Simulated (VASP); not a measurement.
# Nb(111): what the settings do to the work function, part 3 of 5

Wanted: the error that each setting leaves in the work function or ionisation potential of Nb(111).

VASP 6.6.1, plane waves and PAW; the level of theory is named at each step.

So far, highest filled level below the vacuum (eV): step 2 (the base run) 3.37; step 3 (another mesh, mesh points along a 3, k-mesh 3×3×1) 3.21.

## (7) Another vacuum, vacuum width 5

Level of this step: PBE; plane waves and PAW (Nb_pv) (VASP).

Too little vacuum lets the faces of neighbouring images overlap, and too much only costs plane waves.

Contents of INCAR:

```
SYSTEM = Nb
PREC = Normal
ENCUT = 350
EDIFF = 1E-06
NELM = 120
ISMEAR = 1
SIGMA = 0.1
LREAL = .FALSE.
ALGO = Normal
GGA = PE
NBANDS = 75
LORBIT = 11
LWAVE = .FALSE.
LCHARG = .FALSE.
KPAR = 4
IDIPOL = 3
LDIPOL = .TRUE.
DIPOL = 0.5 0.5 0.5
LVHAR = .TRUE.
LVACPOTAV = .TRUE.
```

Contents of POSCAR:

```
Nb
1.0
    4.6669047558      0.0000000000      0.0000000000
    2.3334523779      4.0416580756      0.0000000000
    0.0000000000      0.0000000000     14.5262794416
Nb
11
Direct
    0.6666666667      0.6666666667      0.1721018799
    0.0000000000      0.0000000000      0.2376815039
    0.3333333333      0.3333333333      0.3032611279
    0.6666666667      0.6666666667      0.3688407520
    0.0000000000      0.0000000000      0.4344203760
    0.3333333333      0.3333333333      0.5000000000
    0.6666666667      0.6666666667      0.5655796240
    0.0000000000      0.0000000000      0.6311592480
    0.3333333333      0.3333333333      0.6967388721
    0.6666666667      0.6666666667      0.7623184961
    0.0000000000      0.0000000000      0.8278981201
```

Contents of KPOINTS:

```
Automatic mesh
0
Gamma
6 6 1
0 0 0
```

Potentials, in the order of the species: Nb_pv (PBE family, release 64).

The run is started by

```
mpirun -np 4 vasp_std
```

Log:

```text
[... set-up lines as in an earlier step ...]
 entering main loop
       N       E                     dE             d eps       ncg     rms          rms(c)
DAV:   1     0.139668981247E+04    0.13967E+04   -0.49937E+04  1234   0.128E+03
DAV:   2    -0.941665284410E+00   -0.13976E+04   -0.13653E+04  1050   0.710E+02
DAV:   3    -0.107178921646E+03   -0.10624E+03   -0.98652E+02  1796   0.150E+02
DAV:   4    -0.117381389272E+03   -0.10202E+02   -0.97234E+01  1708   0.442E+01
DAV:   5    -0.117997928085E+03   -0.61654E+00   -0.60525E+00  1780   0.914E+00    0.542E+01
DAV:   6    -0.152090844174E+03   -0.34093E+02   -0.28118E+02  1652   0.774E+01    0.348E+01
DAV:   7    -0.116812887284E+03    0.35278E+02   -0.36841E+02  1652   0.773E+01    0.165E+01
DAV:   8    -0.106476528054E+03    0.10336E+02   -0.71009E+01  1668   0.376E+01    0.157E+01
DAV:   9    -0.105399353079E+03    0.10772E+01   -0.86287E+00  1580   0.184E+01    0.115E+01
DAV:  10    -0.105171368909E+03    0.22798E+00   -0.88993E-01  1620   0.450E+00    0.893E+00
DAV:  11    -0.105148813969E+03    0.22555E-01   -0.76603E-02  1540   0.201E+00    0.801E+00
DAV:  12    -0.104992337179E+03    0.15648E+00   -0.13486E-01  1620   0.235E+00    0.528E+00
DAV:  13    -0.104891622893E+03    0.10071E+00   -0.32499E-01  1588   0.280E+00    0.165E+00
DAV:  14    -0.104894613541E+03   -0.29906E-02   -0.79252E-02  1644   0.208E+00    0.142E+00
DAV:  15    -0.104892925121E+03    0.16884E-02   -0.77691E-03  1564   0.662E-01    0.108E+00
DAV:  16    -0.104890980437E+03    0.19447E-02   -0.36960E-03  1660   0.373E-01    0.583E-01
DAV:  17    -0.104890073463E+03    0.90697E-03   -0.19359E-03  1676   0.239E-01    0.336E-01
DAV:  18    -0.104889832346E+03    0.24112E-03   -0.12042E-03  1644   0.221E-01    0.162E-01
DAV:  19    -0.104889754257E+03    0.78089E-04   -0.54626E-04  1732   0.141E-01    0.484E-02
DAV:  20    -0.104889736665E+03    0.17592E-04   -0.11399E-04  1596   0.619E-02    0.203E-02
DAV:  21    -0.104889737303E+03   -0.63839E-06   -0.13296E-05  1476   0.247E-02    0.136E-02
DAV:  22    -0.104889737179E+03    0.12406E-06   -0.29275E-06  1068   0.143E-02
 -----------------------------------------------------------------------------
|                                                                             |
|           W    W    AA    RRRRR   N    N  II  N    N   GGGG   !!!           |
|           W    W   A  A   R    R  NN   N  II  NN   N  G    G  !!!           |
|           W    W  A    A  R    R  N N  N  II  N N  N  G       !!!           |
|           W WW W  AAAAAA  RRRRR   N  N N  II  N  N N  G  GGG   !            |
|           WW  WW  A    A  R   R   N   NN  II  N   NN  G    G                |
|           W    W  A    A  R    R  N    N  II  N    N   GGGG   !!!           |
|                                                                             |
|     The minimum charge density times volume of the cell along the axis      |
|     of the dipole correction is larger 1E-1, which could mean that your     |
|     workfunction is not accurate as there is no field free region in        |
|     your cell. Please consider either increasing the size of your cell      |
|     along the dipole correction (vacuum dimension) or perhaps               |
|     increasing the precision of your calculation.                           |
|                                                                             |
 -----------------------------------------------------------------------------

 [... a notice as in an earlier step ...]

   1 F= -.10488974E+03 E0= -.10488859E+03  d E =-.344501E-02
 -----------------------------------------------------------------------------
|                                                                             |
|           W    W    AA    RRRRR   N    N  II  N    N   GGGG   !!!           |
|           W    W   A  A   R    R  NN   N  II  NN   N  G    G  !!!           |
|           W    W  A    A  R    R  N N  N  II  N N  N  G       !!!           |
|           W WW W  AAAAAA  RRRRR   N  N N  II  N  N N  G  GGG   !            |
|           WW  WW  A    A  R   R   N   NN  II  N   NN  G    G                |
|           W    W  A    A  R    R  N    N  II  N    N   GGGG   !!!           |
|                                                                             |
|     The minimum charge density times volume of the cell along the axis      |
|     of the dipole correction is larger 1E-1, which could mean that your     |
|     workfunction is not accurate as there is no field free region in        |
|     your cell. Please consider either increasing the size of your cell      |
|     along the dipole correction (vacuum dimension) or perhaps               |
|     increasing the precision of your calculation.                           |
|                                                                             |
 -----------------------------------------------------------------------------

 [... a notice as in an earlier step ...]
```

The job ended after 19 s (4 MPI ranks of Intel Xeon 6975P-C (Granite Rapids), shared host; peak memory 0.84 GiB).

Parts of OUTCAR (step 7):

```text
   ENCUT  =  350.0 eV  25.72 Ry    5.07 a.u.   7.12  7.12 22.16*2*pi/ulx,y,z

   NELECT =     121.0000    total number of electrons

 E-fermi :   2.7633

 k-point     1 :       0.0000    0.0000    0.0000
  band No.  band energies     occupation
    ...
     59       2.3666      2.00000
     60       2.3666      2.00000
     61       2.4850      2.00060
     62       2.4850      2.00060
     63       2.7058      1.81750
     64       2.9000     -0.06581
     65       2.9000     -0.06581
     66       3.5375     -0.00000
     67       3.7132     -0.00000
     68       4.3783     -0.00000
    ...

  Total       -5.6339116     -5.6339116     -6.5273284      0.0000000     -0.0000000      0.0000000
  in kB      -32.9441048    -32.9441048    -38.1683285      0.0000000     -0.0000000      0.0000000
  external PRESSURE =     -34.6855127 kB  Pullay stress =       0.0000000 kB

 POSITION                                       TOTAL-FORCE (eV/Angst)
 -----------------------------------------------------------------------------------
      4.66690      2.69444      2.50000        -0.000000      0.000000      1.379354
      0.00000      0.00000      3.45263         0.000000     -0.000000      0.013462
      2.33345      1.34722      4.40526        -0.000000     -0.000000     -1.165730
      4.66690      2.69444      5.35788         0.000000      0.000000     -0.488068
      0.00000      0.00000      6.31051        -0.000000      0.000000     -0.401018
      2.33345      1.34722      7.26314         0.000000     -0.000000     -0.000000
      4.66690      2.69444      8.21577        -0.000000     -0.000000      0.401018
      0.00000      0.00000      9.16840        -0.000000     -0.000000      0.488068
      2.33345      1.34722     10.12102         0.000000      0.000000      1.165730
      4.66690      2.69444     11.07365        -0.000000      0.000000     -0.013462
      0.00000      0.00000     12.02628         0.000000     -0.000000     -1.379354
 -----------------------------------------------------------------------------------
    total drift:                               -0.000000     -0.000000     -0.000000

  FREE ENERGIE OF THE ION-ELECTRON SYSTEM (eV)
  ---------------------------------------------------
  free  energy   TOTEN  =      -104.8897371794 eV

  energy  without entropy=     -104.8862921738  energy(sigma->0) =     -104.88858884

[... 5 parts as in an earlier step ...]

[... 12 further parts left out ...]
```

Numbers from this step:

```
electronic cycles       : 22
free energy (TOTEN)     : -104.8897 eV
energy at zero smearing : -104.8886 eV
Fermi energy            : 2.763 eV
```

Force by atom:

```csv
atom,x (eV/Å),y (eV/Å),z (eV/Å),size
Nb1,0.00,0.00,1.38,1.38
Nb2,0.00,0.00,0.01,0.01
Nb3,0.00,0.00,-1.17,1.17
Nb4,0.00,0.00,-0.49,0.49
Nb5,0.00,0.00,-0.40,0.40
Nb6,0.00,0.00,0.00,0.00
Nb7,0.00,0.00,0.40,0.40
Nb8,0.00,0.00,0.49,0.49
Nb9,0.00,0.00,1.17,1.17
Nb10,0.00,0.00,-0.01,0.01
Nb11,0.00,0.00,-1.38,1.38
```

The program found no flat vacuum in this gap and printed no vacuum level, so no level below the vacuum can be given.

## (8) Another vacuum, vacuum width 8

INCAR is that of step 7.

Contents of POSCAR:

```
Nb
1.0
    4.6669047558      0.0000000000      0.0000000000
    2.3334523779      4.0416580756      0.0000000000
    0.0000000000      0.0000000000     17.5262794416
Nb
11
Direct
    0.6666666667      0.6666666667      0.2282287016
    0.0000000000      0.0000000000      0.2825829612
    0.3333333333      0.3333333333      0.3369372209
    0.6666666667      0.6666666667      0.3912914806
    0.0000000000      0.0000000000      0.4456457403
    0.3333333333      0.3333333333      0.5000000000
    0.6666666667      0.6666666667      0.5543542597
    0.0000000000      0.0000000000      0.6087085194
    0.3333333333      0.3333333333      0.6630627791
    0.6666666667      0.6666666667      0.7174170388
    0.0000000000      0.0000000000      0.7717712984
```

KPOINTS is that of step 7.

The run is started by

```
mpirun -np 4 vasp_std
```

Log:

```text
[... set-up lines as in an earlier step ...]
 entering main loop
       N       E                     dE             d eps       ncg     rms          rms(c)
DAV:   1     0.136646480605E+04    0.13665E+04   -0.51342E+04  1322   0.123E+03
DAV:   2     0.364950387903E+01   -0.13628E+04   -0.13298E+04  1050   0.688E+02
DAV:   3    -0.107475356719E+03   -0.11112E+03   -0.10380E+03  1780   0.146E+02
DAV:   4    -0.117449246172E+03   -0.99739E+01   -0.95253E+01  1644   0.447E+01
[...]
DAV:  23    -0.104806035843E+03    0.12282E-04   -0.66603E-05  1604   0.579E-02    0.555E-02
DAV:  24    -0.104806032348E+03    0.34947E-05   -0.23501E-05  1620   0.294E-02    0.398E-02
DAV:  25    -0.104806032531E+03   -0.18339E-06   -0.38982E-06   988   0.134E-02
 [... a notice as in an earlier step ...]

   1 F= -.10480603E+03 E0= -.10480693E+03  d E =0.270569E-02
 [... a notice as in an earlier step ...]
```

Run time: 26 s. Hardware: 4 MPI ranks; peak memory 0.95 GiB; 96 s of CPU time.

OUTCAR, selected parts (step 8):

```text
  Total       -5.5589555     -5.5589555     -6.4856389      0.0000000      0.0000000      0.0000000
  in kB      -26.9417337    -26.9417337    -31.4329478      0.0000000      0.0000000      0.0000000
  external PRESSURE =     -28.4388051 kB  Pullay stress =       0.0000000 kB

 POSITION                                       TOTAL-FORCE (eV/Angst)
 -----------------------------------------------------------------------------------
      4.66690      2.69444      4.00000         0.000000      0.000000      1.532292
      0.00000      0.00000      4.95263         0.000000     -0.000000      0.087017
      2.33345      1.34722      5.90526         0.000000     -0.000000     -1.103713
      4.66690      2.69444      6.85788         0.000000      0.000000     -0.518280
      0.00000      0.00000      7.81051        -0.000000      0.000000     -0.407776
      2.33345      1.34722      8.76314         0.000000      0.000000      0.000000
      4.66690      2.69444      9.71577         0.000000     -0.000000      0.407776
      0.00000      0.00000     10.66840        -0.000000     -0.000000      0.518280
      2.33345      1.34722     11.62102        -0.000000      0.000000      1.103713
      4.66690      2.69444     12.57365        -0.000000     -0.000000     -0.087017
      0.00000      0.00000     13.52628        -0.000000     -0.000000     -1.532292
 -----------------------------------------------------------------------------------
    total drift:                               -0.000000     -0.000000     -0.000000

  FREE ENERGIE OF THE ION-ELECTRON SYSTEM (eV)
  ---------------------------------------------------
  free  energy   TOTEN  =      -104.8060325314 eV

  energy  without entropy=     -104.8087382234  energy(sigma->0) =     -104.80693443

[... 1 part as in an earlier step ...]

[... 2 further parts left out ...]
[key lines of the parts left out:]
E-fermi :   1.7786
```

The program found no flat vacuum in this gap and printed no vacuum level, so no level below the vacuum can be given.

## (9) Another vacuum, vacuum width 24

INCAR is that of step 8.

Contents of POSCAR:

```
Nb
1.0
    4.6669047558      0.0000000000      0.0000000000
    2.3334523779      4.0416580756      0.0000000000
    0.0000000000      0.0000000000     33.5262794416
Nb
11
Direct
    0.6666666667      0.6666666667      0.3579281746
    0.0000000000      0.0000000000      0.3863425396
    0.3333333333      0.3333333333      0.4147569047
    0.6666666667      0.6666666667      0.4431712698
    0.0000000000      0.0000000000      0.4715856349
    0.3333333333      0.3333333333      0.5000000000
    0.6666666667      0.6666666667      0.5284143651
    0.0000000000      0.0000000000      0.5568287302
    0.3333333333      0.3333333333      0.5852430953
    0.6666666667      0.6666666667      0.6136574604
    0.0000000000      0.0000000000      0.6420718254
```

KPOINTS is that of step 8.

The run is started by

```
mpirun -np 4 vasp_std
```

Log:

```text
[... set-up lines as in an earlier step ...]
 entering main loop
       N       E                     dE             d eps       ncg     rms          rms(c)
DAV:   1     0.110265965178E+04    0.11027E+04   -0.53715E+04  1386   0.106E+03
DAV:   2    -0.315263652007E+02   -0.11342E+04   -0.10961E+04  1247   0.586E+02
DAV:   3    -0.112025509361E+03   -0.80499E+02   -0.76393E+02  1612   0.136E+02
DAV:   4    -0.117756674598E+03   -0.57312E+01   -0.55813E+01  1612   0.343E+01
[...]
DAV:  36    -0.104806923544E+03   -0.10213E-05   -0.94157E-08   732   0.238E-03    0.197E-03
DAV:  37    -0.104806925420E+03   -0.18757E-05   -0.13503E-07   756   0.205E-03    0.154E-03
DAV:  38    -0.104806925713E+03   -0.29309E-06   -0.69630E-08   708   0.182E-03
 [... a notice as in an earlier step ...]

   1 F= -.10480693E+03 E0= -.10480782E+03  d E =0.267390E-02
```

The job ended after 71 s (4 MPI ranks; peak memory 1.4 GiB; 4.6 min of CPU time).

From OUTCAR (step 9):

```text
  Total       -5.5662496     -5.5662496     -6.5080223      0.0000000     -0.0000000      0.0000000
  in kB      -14.1026065    -14.1026065    -16.4886745      0.0000000     -0.0000000      0.0000000
  external PRESSURE =     -14.8979625 kB  Pullay stress =       0.0000000 kB

 POSITION                                       TOTAL-FORCE (eV/Angst)
 -----------------------------------------------------------------------------------
      4.66690      2.69444     12.00000        -0.000000      0.000000      1.533236
      0.00000      0.00000     12.95263         0.000000      0.000000      0.090090
      2.33345      1.34722     13.90526         0.000000     -0.000000     -1.100527
      4.66690      2.69444     14.85788         0.000000     -0.000000     -0.523739
      0.00000      0.00000     15.81051         0.000000      0.000000     -0.405183
      2.33345      1.34722     16.76314         0.000000     -0.000000     -0.000000
      4.66690      2.69444     17.71577         0.000000     -0.000000      0.405183
      0.00000      0.00000     18.66840        -0.000000     -0.000000      0.523739
      2.33345      1.34722     19.62102         0.000000      0.000000      1.100527
      4.66690      2.69444     20.57365        -0.000000     -0.000000     -0.090090
      0.00000      0.00000     21.52628         0.000000      0.000000     -1.533236
 -----------------------------------------------------------------------------------
    total drift:                               -0.000000     -0.000000     -0.000000

  FREE ENERGIE OF THE ION-ELECTRON SYSTEM (eV)
  ---------------------------------------------------
  free  energy   TOTEN  =      -104.8069257126 eV

  energy  without entropy=     -104.8095996111  energy(sigma->0) =     -104.80781701

[... 1 part as in an earlier step ...]

[... 2 further parts left out ...]
[key lines of the parts left out:]
E-fermi :  -0.6779
```

Against the base run its depth below the vacuum changes by -0.00 eV and the energy by -0.0 meV an atom.

## (10) Comparing the runs

Times are for 4 MPI ranks of Intel Xeon 6975P-C (Granite Rapids), shared host. The runs compared:

```csv
no.,vacuum width,electronic cycles,pressure (GPa),eigenvalues first band,time,memory (GiB)
1,5,22,-3.469,52,19 s,0.84
2,8,25,-2.844,51,26 s,0.95
3,24,38,-1.490,51,71 s,1.4
```

## (11) A lower cutoff, ENCUT 210

A lower cutoff is cheaper, and the test is whether a potential difference survives it better than the total energy.

INCAR, as its differences from that of step 9:

```diff
@@ -2,3 +2,3 @@
 PREC = Normal
-ENCUT = 350
+ENCUT = 210
 EDIFF = 1E-06
```

Contents of POSCAR:

```
Nb
1.0
    4.6669047558      0.0000000000      0.0000000000
    2.3334523779      4.0416580756      0.0000000000
    0.0000000000      0.0000000000     27.5262794416
Nb
11
Direct
    0.6666666667      0.6666666667      0.3269602788
    0.0000000000      0.0000000000      0.3615682230
    0.3333333333      0.3333333333      0.3961761673
    0.6666666667      0.6666666667      0.4307841115
    0.0000000000      0.0000000000      0.4653920558
    0.3333333333      0.3333333333      0.5000000000
    0.6666666667      0.6666666667      0.5346079442
    0.0000000000      0.0000000000      0.5692158885
    0.3333333333      0.3333333333      0.6038238327
    0.6666666667      0.6666666667      0.6384317770
    0.0000000000      0.0000000000      0.6730397212
```

KPOINTS is that of step 9.

The run is started by

```
mpirun -np 4 vasp_std
```

Log:

```text
[... set-up lines as in an earlier step ...]
 entering main loop
       N       E                     dE             d eps       ncg     rms          rms(c)
DAV:   1     0.723854121826E+03    0.72385E+03   -0.46690E+04  1386   0.780E+02
DAV:   2    -0.626049121036E+02   -0.78646E+03   -0.76203E+03  1165   0.363E+02
DAV:   3    -0.115371033418E+03   -0.52766E+02   -0.50592E+02  1476   0.760E+01
DAV:   4    -0.117879456032E+03   -0.25084E+01   -0.24599E+01  1428   0.160E+01
[...]
DAV:  36    -0.104591165572E+03   -0.21318E-05   -0.10440E-07   748   0.138E-03    0.137E-03
DAV:  37    -0.104591166774E+03   -0.12027E-05   -0.95883E-08   700   0.142E-03    0.203E-03
DAV:  38    -0.104591167004E+03   -0.23007E-06   -0.43788E-08   612   0.918E-04
 [... a notice as in an earlier step ...]

   1 F= -.10459117E+03 E0= -.10459210E+03  d E =0.279145E-02
```

The job ended after 27 s (4 MPI ranks; peak memory 0.82 GiB).

From OUTCAR (step 11):

```text
  Total       -6.3542074     -6.3542074     -7.2386127      0.0000000      0.0000000      0.0000000
  in kB      -19.6081196    -19.6081196    -22.3372600      0.0000000      0.0000000      0.0000000
  external PRESSURE =     -20.5178331 kB  Pullay stress =       0.0000000 kB

 POSITION                                       TOTAL-FORCE (eV/Angst)
 -----------------------------------------------------------------------------------
      4.66690      2.69444      9.00000        -0.000000      0.000000      1.557880
      0.00000      0.00000      9.95263        -0.000000      0.000000      0.098269
      2.33345      1.34722     10.90526        -0.000000      0.000000     -1.085807
      4.66690      2.69444     11.85788        -0.000000      0.000000     -0.522501
      0.00000      0.00000     12.81051         0.000000      0.000000     -0.397860
      2.33345      1.34722     13.76314         0.000000      0.000000      0.000000
      4.66690      2.69444     14.71577        -0.000000     -0.000000      0.397860
      0.00000      0.00000     15.66840         0.000000      0.000000      0.522501
      2.33345      1.34722     16.62102         0.000000      0.000000      1.085807
      4.66690      2.69444     17.57365         0.000000     -0.000000     -0.098269
      0.00000      0.00000     18.52628         0.000000     -0.000000     -1.557880
 -----------------------------------------------------------------------------------
    total drift:                               -0.000000     -0.000000     -0.000000

  FREE ENERGIE OF THE ION-ELECTRON SYSTEM (eV)
  ---------------------------------------------------
  free  energy   TOTEN  =      -104.5911670044 eV

  energy  without entropy=     -104.5939584499  energy(sigma->0) =     -104.59209749

[... 1 part as in an earlier step ...]

[... 2 further parts left out ...]
[key lines of the parts left out:]
E-fermi :  -0.0941
```

This step gave:

| Item | Value |
| --- | --- |
| free energy (TOTEN) | -104.5912 eV |
| energy at zero smearing | -104.5921 eV |
| Fermi energy | -0.0941 eV |
| vacuum levels | 3.258, 3.258 eV |
| work functions of the upper and lower face | 3.352, 3.352 eV |
| highest filled level below the vacuum | 3.352 eV |

Against the base run its depth below the vacuum changes by -0.01 eV and the energy by +19.6 meV an atom.

[end of part 3 of 5]

[Lines on the potential files, build, host, timing and source positions are cut from VASP's logs without a mark.]

[Logs are printed without paths, hosts, clocks, repeated set-up lines and the standing remarks that a program may print on its own settings, such as how far it seeks lower states.]

[Hosts, paths, dates, database ids (printed as entryN), source tags and the programs' standing remarks are cut or masked in the printed files.]

[Runs that stopped without an error message from VASP are left out.]

[In band tables of VASP the shares of atoms and orbitals are scaled to a sum of 1 inside the atoms' spheres.]
